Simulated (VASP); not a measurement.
Data:

```yaml
crystal:
  lattice:
    - [0.00000, 3.44629, 3.44629]
    - [3.44629, 0.00000, 3.44629]
    - [3.44629, 3.44629, 0.00000]
  atoms:
    - { symbol: Mg, position: [0.25000, 0.25000, 0.25000] }
    - { symbol: Mg, position: [0.75000, 0.75000, 0.75000] }
    - { symbol: Sn, position: [0.00000, 0.00000, 0.00000] }
```

Method: AM05 GGA, VASP's PBE PAW potentials (set 64) (plane waves; VASP). Settings: 520 eV cut-off, 8×8×8 Γ-centred mesh, first-order Methfessel-Paxton smearing of 0.10 eV, potentials Mg Sn_d.

Give the stress tensor in GPa (positive for a compressed cell).

```
-2.40   0.00   0.00
 0.00  -2.40   0.00
 0.00   0.00  -2.40
```
The pressure is its mean diagonal, -2.40 GPa.

The compound is Mg2Sn in the antifluorite structure. This cell is one point of a volume scan, at 1.06 of the reference volume.
